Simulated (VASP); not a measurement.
# CaTlH3 (Pm-3m) in VASP: a series of runs

Runs on CaTlH3. Level: LDA. Tasks: vibrations by perturbation theory.

All numbers are computed with VASP 6.6.1; they aren't measurements. Logs are shortened: lines on timing, memory, paths and dates and some standing lists are left out, and cuts for length are marked.

**1. The cell of the first run**

It takes space group Pm-3m (No. 221, cubic). Conventional cell: a = 4.200 Å, b = 4.200 Å, c = 4.200 Å, α = 90.00°, β = 90.00°, γ = 90.00°. Within 3.9 Å of Tl (site symmetry m-3m) lie 12 H at 2.97 Å and 8 Ca at 3.64 Å. Ca (site symmetry m-3m) has 6 H at 2.10 Å within 2.8 Å. Within 2.8 Å of H (site symmetry 4/mmm) lie 2 Ca at 2.10 Å.

**2. Vibrations by perturbation theory, LDA**

Contents of INCAR:

```
  PREC = Accurate
  ENCUT = 520
  EDIFF = 1E-8
  ISMEAR = -1
  SIGMA = 0.15
  LREAL = False
  LASPH = True
  NELM = 80
  ALGO = Normal
  ISIF = 2
  LWAVE = False
  LCHARG = False
  NBANDS = 21
  IBRION = 8
  NSW = 1
```

Contents of KPOINTS:

```
regular mesh
0
Gamma
  8 8 8
```

Contents of POSCAR:

```
CaTlH3
1.0
    4.2004000000      0.0000000000      0.0000000000
    0.0000000000      4.2004000000      0.0000000000
    0.0000000000      0.0000000000      4.2004000000
Tl Ca H
1 1 3
Direct
    0.0000000000      0.0000000000      0.0000000000
    0.5000000000      0.5000000000      0.5000000000
    0.5000000000      0.5000000000      0.0000000000
    0.5000000000      0.0000000000      0.5000000000
    0.0000000000      0.5000000000      0.5000000000
```

Potentials or basis: VASP PAW LDA potentials, release 64 (Tl_d, Ca_sv, H).

On the command line:

```console
> cat potpaw_LDA.64/Tl_d/POTCAR potpaw_LDA.64/Ca_sv/POTCAR potpaw_LDA.64/H/POTCAR > POTCAR
> mpirun -np 1 vasp_std > vasp.out
```

OUTCAR:

```text
PREC = Accurate
   ENCUT = 520
   EDIFF = 1E-8
   ISMEAR = -1
   LREAL = False
   LASPH = True
   NELM = 80
   ISIF = 2
   IBRION = 8
   NSW = 1

 ion  position               nearest neighbor table
   1  0.000  0.000  0.000-   2 3.64   2 3.64   2 3.64   2 3.64   2 3.64   2 3.64   2 3.64   2 3.64

   2  0.500  0.500  0.500-   1 3.64   1 3.64   1 3.64   1 3.64   1 3.64   1 3.64   1 3.64   1 3.64

   3  0.500  0.500  0.000-
   4  0.500  0.000  0.500-
   5  0.000  0.500  0.500-

  LATTYP: Found a simple cubic cell.
 ALAT       =     4.2004000000

  Lattice vectors:

 A1 = (   4.2004000000,   0.0000000000,   0.0000000000)
 A2 = (   0.0000000000,   4.2004000000,   0.0000000000)
 A3 = (   0.0000000000,   0.0000000000,   4.2004000000)

Analysis of symmetry for initial positions (statically):
=====================================================================
 Subroutine PRICEL returns:
 Original cell was already a primitive cell.

 Routine SETGRP: Setting up the symmetry group for a
 simple cubic supercell.

 Subroutine GETGRP returns: Found 48 space group operations
 (whereof 48 operations were pure point group operations)
 out of a pool of 48 trial point group operations.

The static configuration has the point symmetry O_h .

Analysis of symmetry for dynamics (positions and initial velocities):
=====================================================================
 Subroutine PRICEL returns:
 Original cell was already a primitive cell.

 Routine SETGRP: Setting up the symmetry group for a
 simple cubic supercell.

 Subroutine GETGRP returns: Found 48 space group operations
 (whereof 48 operations were pure point group operations)
 out of a pool of 48 trial point group operations.

The dynamic configuration has the point symmetry O_h .

 Subroutine INISYM returns: Found 48 space group operations
 (whereof 48 operations are pure point group operations),
 and found     1 'primitive' translations

----------------------------------------------------------------------------------------

                                     Primitive cell

  volume of cell :      74.1092

  direct lattice vectors                    reciprocal lattice vectors
     4.200400000  0.000000000  0.000000000     0.238072565  0.000000000  0.000000000
     0.000000000  4.200400000  0.000000000     0.000000000  0.238072565  0.000000000
     0.000000000  0.000000000  4.200400000     0.000000000  0.000000000  0.238072565

  length of vectors
     4.200400000  4.200400000  4.200400000     0.238072565  0.238072565  0.238072565

  position of ions in fractional coordinates (direct lattice)
     0.000000000  0.000000000  0.000000000
     0.500000000  0.500000000  0.500000000
     0.500000000  0.500000000  0.000000000
[... 720 lines left out ...]
  Direction    XX          YY          ZZ          XY          YZ          ZX
  --------------------------------------------------------------------------------------
  -------------------------------------------------------------------------------------
  Total        0.3007386      0.3007386      0.3007386      0.0000000      0.0000000     -0.0000000
  in kB        6.5017142      6.5017142      6.5017142      0.0000000      0.0000000     -0.0000000
  external PRESSURE =       6.5017142 kB  Pullay stress =       0.0000000 kB

 VOLUME and BASIS-vectors are now :
 -----------------------------------------------------------------------------
  energy-cutoff  :      520.00
  volume of cell :       74.11
      direct lattice vectors                 reciprocal lattice vectors
     4.200400000  0.000000000  0.000000000     0.238072565  0.000000000  0.000000000
     0.000000000  4.200400000  0.000000000     0.000000000  0.238072565  0.000000000
     0.000000000  0.000000000  4.200400000     0.000000000  0.000000000  0.238072565

 POSITION                                       TOTAL-FORCE (eV/Angst)
 -----------------------------------------------------------------------------------
      0.00000      0.00000      0.00000         0.000000      0.000000      0.000000
      2.10020      2.10020      2.10020         0.000000      0.000000      0.000000
      2.10020      2.10020      0.00000         0.000000      0.000000      0.000000
      2.10020      0.00000      2.10020         0.000000      0.000000      0.000000
      0.00000      2.10020      2.10020         0.000000      0.000000      0.000000
 -----------------------------------------------------------------------------------
    total drift:                                0.000000      0.000000     -0.000000

  FREE ENERGIE OF THE ION-ELECTRON SYSTEM (eV)
  ---------------------------------------------------
  free  energy   TOTEN  =       -16.0397476626 eV

  energy  without entropy=      -16.0195508843  energy(sigma->0) =      -16.02964927

[... ionic steps 2 to 9 ...]

--------------------------------------- Ionic step       10  -------------------------------------------

------------------------ aborting loop because EDIFF is reached ----------------------------------------

[... ionic steps 11 to 11 ...]

--------------------------------------- Ionic step       12  -------------------------------------------

 Free energy of the ion-electron system (eV)
  ---------------------------------------------------
  ---------------------------------------------------
  free energy    TOTEN  =        -0.01709597 eV

  energy without entropy =       -0.01709597

------------------------ aborting loop because EDIFF is reached ----------------------------------------

 INTERNAL STRAIN TENSOR  FOR ION    3  DIRECTION 3   (eV/Angst):
 -----------------------------------------------------------------------------
    -0.00018  0.00000  0.00000
     0.00000 -0.00018 -0.00000
    -0.00000  0.00000 -0.01064

 INTERNAL STRAIN TENSOR FOR ION    5 for displacements in x,y,z  (eV/Angst):
          X           Y           Z          XY          YZ          ZX
  --------------------------------------------------------------------------------
  x     0.00000     0.00000     0.00000     0.00000     0.00000     0.00000
  y     0.00000     0.00000     0.00000     0.00000     0.00000     0.00000
  z     0.00000     0.00000     0.00000     0.00000     0.00000     0.00000

 SECOND DERIVATIVES (NOT SYMMETRIZED)
 ------------------------------------
               1X          1Y          1Z          2X          2Y          2Z          3X          3Y          3Z          4X          4Y          4Z          5X          5Y          5Z
  1X    -0.058576   -0.000000   -0.000000    1.097825   -0.000000    0.000000   -0.659068   -0.000000    0.000000   -0.659068   -0.000000   -0.000000    0.278886   -0.000000    0.000000
  1Y    -0.000000   -0.058576   -0.000000    0.000000    1.097825    0.000000   -0.000000   -0.659068    0.000000   -0.000000    0.278886    0.000000   -0.000000   -0.659068   -0.000000
  1Z    -0.000000   -0.000000   -0.058576    0.000000    0.000000    1.097825    0.000000    0.000000    0.278886   -0.000000    0.000000   -0.659068    0.000000   -0.000000   -0.659068
  2X     1.087755    0.000000   -0.000000   -7.770751   -0.000000   -0.000000   -0.178027   -0.000000   -0.000000   -0.178027   -0.000000   -0.000000    7.039051   -0.000000   -0.000000
  2Y     0.000000    1.087755    0.000000   -0.000000   -7.770751   -0.000000   -0.000000   -0.178027    0.000000   -0.000000    7.039051   -0.000000    0.000000   -0.178027    0.000000
  2Z    -0.000000   -0.000000    1.087755    0.000000    0.000000   -7.770751    0.000000   -0.000000    7.039051   -0.000000    0.000000   -0.178027    0.000000    0.000000   -0.178027
  3X    -0.661082    0.000000    0.000000   -0.179784    0.000000    0.000000    0.514959    0.000000    0.000000    0.189563    0.000000    0.000000    0.136343    0.000000    0.000000
  3Y     0.000000   -0.661082    0.000000    0.000000   -0.179784    0.000000    0.000000    0.514959    0.000000    0.000000    0.136343    0.000000    0.000000    0.189563    0.000000
  3Z     0.000000    0.000000    0.275816   -0.000000   -0.000000    7.042077    0.000000   -0.000000   -7.587721    0.000000    0.000000    0.134914    0.000000    0.000000    0.134914
  4X    -0.661082    0.000000    0.000000   -0.179784    0.000000    0.000000    0.189563    0.000000    0.000000    0.514959    0.000000    0.000000    0.136343    0.000000    0.000000
  4Y     0.000000    0.275816    0.000000   -0.000000    7.042077   -0.000000    0.000000    0.134914    0.000000   -0.000000   -7.587721   -0.000000   -0.000000    0.134914    0.000000
  4Z     0.000000    0.000000   -0.661082    0.000000    0.000000   -0.179784    0.000000    0.000000    0.136343    0.000000    0.000000    0.514959    0.000000    0.000000    0.189563
  5X     0.275816    0.000000    0.000000    7.042077   -0.000000   -0.000000    0.134914    0.000000    0.000000    0.134914    0.000000    0.000000   -7.587721   -0.000000   -0.000000
  5Y     0.000000   -0.661082    0.000000    0.000000   -0.179784    0.000000    0.000000    0.189563    0.000000    0.000000    0.136343    0.000000    0.000000    0.514959    0.000000
  5Z     0.000000    0.000000   -0.661082    0.000000    0.000000   -0.179784    0.000000    0.000000    0.136343    0.000000    0.000000    0.189563    0.000000    0.000000    0.514959

 Eigenvectors and eigenvalues of the dynamical matrix
 ----------------------------------------------------

   1 f  =   43.537960 THz   273.557073 2PiTHz 1452.270038 cm-1   180.058455 meV
             X         Y         Z           dx          dy          dz
      0.000000  0.000000  0.000000     0.000000    0.000000    0.002442
      2.100200  2.100200  2.100200     0.000000    0.000000    0.145578
      2.100200  2.100200  0.000000     0.000000   -0.000000   -0.989073
      2.100200  0.000000  2.100200     0.000000   -0.000000    0.016355
      0.000000  2.100200  2.100200    -0.000000    0.000000    0.016355
[... 105 lines left out ...]
  15 f/i=   13.220566 THz    83.067267 2PiTHz  440.990616 cm-1    54.675843 meV
             X         Y         Z           dx          dy          dz
      0.000000  0.000000  0.000000     0.090623    0.002413    0.000099
      2.100200  2.100200  2.100200     0.020437    0.000544    0.000022
      2.100200  2.100200  0.000000    -0.703654   -0.018738   -0.000022
      2.100200  0.000000  2.100200    -0.703654   -0.000534   -0.000771
      0.000000  2.100200  2.100200    -0.020039   -0.018738   -0.000771

--------------------------------------------------------------------------------------------------------

 ELASTIC MODULI CONTR FROM IONIC RELAXATION (kBar)
 Direction    XX          YY          ZZ          XY          YZ          ZX
 --------------------------------------------------------------------------------
 XX           0.0000      0.0000      0.0000      0.0000      0.0000      0.0000
 YY           0.0000      0.0000      0.0000      0.0000      0.0000      0.0000
 ZZ           0.0000      0.0000      0.0000      0.0000      0.0000      0.0000
 XY           0.0000      0.0000      0.0000      0.0000      0.0000      0.0000
 YZ           0.0000      0.0000      0.0000      0.0000      0.0000      0.0000
 ZX           0.0000      0.0000      0.0000      0.0000      0.0000      0.0000
 --------------------------------------------------------------------------------
```

Wall time 6.1 min (1 thread of Intel Xeon 6975P-C (Granite Rapids), shared host); peak memory 0.56 GiB.

What came out:

| Item | Value |
| --- | --- |
| Highest phonon frequency at Γ | 1452 cm⁻¹ |
| Most unstable mode | 441i cm⁻¹ |

Phonon frequencies in cm⁻¹ (negative: imaginary):
| q point | frequencies |
| --- | --- |
| (0.000, 0.000, 0.000) | -441 -441 -441 -297 -297 -297 0 0 0 100 100 100 1452 1452 1452 |

Caveat: some modes are imaginary; spin-orbit coupling is left out, which moves the levels of the heavy elements.

**3. Vibrations by perturbation theory, LDA**

This run uses another cell than the first one, of 15.56 Å³/atom.

Contents of INCAR:

```
SYSTEM = CaTlH3
  PREC = Accurate
  ENCUT = 520
  EDIFF = 1E-8
  ISMEAR = -1
  SIGMA = 0.15
  LREAL = .False.
  LASPH = .True.
  NELM = 60
  ALGO = Normal
  ISIF = 2
  LWAVE = .False.
  LCHARG = .False.
  GGA = CA
  NBANDS = 21
  IBRION = 8
  NSW = 1
```

Contents of KPOINTS:

```
regular mesh
0
Gamma
  8 8 8
  0 0 0
```

POSCAR: that of step 2 with these lines changed.

```diff
@@ -2,5 +2,5 @@
 1.0
-    4.2004000000      0.0000000000      0.0000000000
-    0.0000000000      4.2004000000      0.0000000000
-    0.0000000000      0.0000000000      4.2004000000
+    4.2692000000      0.0000000000      0.0000000000
+    0.0000000000      4.2692000000      0.0000000000
+    0.0000000000      0.0000000000      4.2692000000
 Tl Ca H
```

Potentials or basis: VASP PAW LDA potentials, release 64 (Tl_d, Ca_sv, H).

On the command line:

```console
> cat potpaw_LDA.64/Tl_d/POTCAR potpaw_LDA.64/Ca_sv/POTCAR potpaw_LDA.64/H/POTCAR > POTCAR
> mpirun -np 1 vasp_std > vasp.out
```

OUTCAR:

```text
SYSTEM = CaTlH3
   PREC = Accurate
   ENCUT = 520
   EDIFF = 1E-8
   ISMEAR = -1
   LREAL = .False.
   LASPH = .True.
   NELM = 60
   ISIF = 2
   GGA = CA
   IBRION = 8
   NSW = 1

 ion  position               nearest neighbor table
   1  0.000  0.000  0.000-
   2  0.500  0.500  0.500-
   3  0.500  0.500  0.000-
   4  0.500  0.000  0.500-
   5  0.000  0.500  0.500-

  LATTYP: Found a simple cubic cell.
[... 859 lines left out ...]
  5Z     0.000000    0.000000   -0.672131    0.000000    0.000000   -0.040640    0.000000    0.000000    0.158711    0.000000    0.000000    0.169107    0.000000    0.000000    0.384953

 Eigenvectors and eigenvalues of the dynamical matrix
 ----------------------------------------------------

   1 f  =   40.992593 THz   257.564059 2PiTHz 1367.365723 cm-1   169.531667 meV
             X         Y         Z           dx          dy          dz
      0.000000  0.000000  0.000000     0.000029   -0.002867    0.000000
      2.134600  2.134600  2.134600     0.001470   -0.143192    0.000000
      2.134600  2.134600  0.000000     0.000217   -0.021158    0.000000
      2.134600  0.000000  2.134600     0.000217    0.989185   -0.000000
      0.000000  2.134600  2.134600    -0.010152   -0.021158    0.000000
[... 105 lines left out ...]
  15 f/i=   11.792514 THz    74.094550 2PiTHz  393.355921 cm-1    48.769897 meV
             X         Y         Z           dx          dy          dz
      0.000000  0.000000  0.000000     0.001333   -0.003818   -0.113347
      2.134600  2.134600  2.134600    -0.000361    0.001035    0.030729
      2.134600  2.134600  0.000000    -0.008246    0.023622    0.034123
      2.134600  0.000000  2.134600    -0.008246    0.001149    0.701346
      0.000000  2.134600  2.134600    -0.000401    0.023622    0.701346

--------------------------------------------------------------------------------------------------------

 ELASTIC MODULI CONTR FROM IONIC RELAXATION (kBar)
 Direction    XX          YY          ZZ          XY          YZ          ZX
 --------------------------------------------------------------------------------
 XX           0.0000      0.0000      0.0000      0.0000      0.0000      0.0000
 YY           0.0000      0.0000      0.0000      0.0000      0.0000      0.0000
 ZZ           0.0000      0.0000      0.0000      0.0000      0.0000      0.0000
 XY           0.0000      0.0000      0.0000      0.0000      0.0000      0.0000
 YZ           0.0000      0.0000      0.0000      0.0000      0.0000      0.0000
 ZX           0.0000      0.0000      0.0000      0.0000      0.0000      0.0000
 --------------------------------------------------------------------------------
```

OSZICAR:

```text
N       E                     dE             d eps       ncg     rms          rms(c)
DAV:   1     0.162290211655E+03    0.16229E+03   -0.12956E+04  1486   0.113E+03
DAV:   2    -0.102916764911E+02   -0.17258E+03   -0.16862E+03  1630   0.295E+02
DAV:   3    -0.175259435473E+02   -0.72343E+01   -0.71766E+01  2406   0.504E+01
DAV:   4    -0.179263877457E+02   -0.40044E+00   -0.39941E+00  1990   0.763E+00
[... 80 lines left out ...]
RMM:   6    -0.170154201610E-01   -0.50122E-05   -0.20852E-06  6166   0.451E-03    0.491E-04
RMM:   7    -0.170177715620E-01   -0.23514E-05   -0.33735E-07  6537   0.164E-03    0.145E-04
RMM:   8    -0.170175851132E-01    0.18645E-06   -0.51414E-08  6567   0.596E-04    0.434E-05
RMM:   9    -0.170178421877E-01   -0.25707E-06    0.36744E-08  6588   0.272E-04    0.217E-05
RMM:  10    -0.170178340280E-01    0.81596E-08    0.19158E-09  6687   0.130E-04    0.810E-06
 Linear response finished
```

stdout:

```text
POSCAR found type information on POSCAR TlCaH
 POSCAR found :  3 types and       5 ions
 scaLAPACK will be used
 LDA part: xc-table for (Slater(with rela. corr.)+CA(PZ))
 , standard interpolation
 POSCAR, INCAR and KPOINTS ok, starting setup
 FFT: planning ... GRIDC
 FFT: planning ... GRID_SOFT
 FFT: planning ... GRID
 WAVECAR not read
 entering main loop
 Linear response reoptimize wavefunctions to high precision
 Linear response DOF=           4
 Linear response progress:
 first order change of Fermi-energy   0.16122E-03
 force on displaced ion       1 direction 1 :   0.066  -0.000   0.000
 Linear response progress:
 first order change of Fermi-energy   0.71300E-05
 force on displaced ion       2 direction 1 :  -7.007  -0.000  -0.000
 Linear response progress:
 first order change of Fermi-energy   0.15429E-04
 force on displaced ion       3 direction 1 :   0.385   0.000   0.000
 Linear response progress:
 first order change of Fermi-energy  -0.43023E-04
 force on displaced ion       3 direction 3 :  -0.000   0.000  -6.728
 Linear response finished
```

Wall time 5 min (1 thread of Intel Xeon 6975P-C (Granite Rapids), shared host); peak memory 0.59 GiB.

Results:

| Quantity | Value |
| --- | --- |
| Highest phonon frequency at Γ | 1367 cm⁻¹ |
| Most unstable mode | 393i cm⁻¹ |

Phonon frequencies in cm⁻¹ (negative: imaginary):
| q point | frequencies |
| --- | --- |
| (0.000, 0.000, 0.000) | -393 -393 -393 -242 -242 -242 0 0 0 107 107 107 1367 1367 1367 |

Caveat: some modes are imaginary; spin-orbit coupling is left out, which moves the levels of the heavy elements.
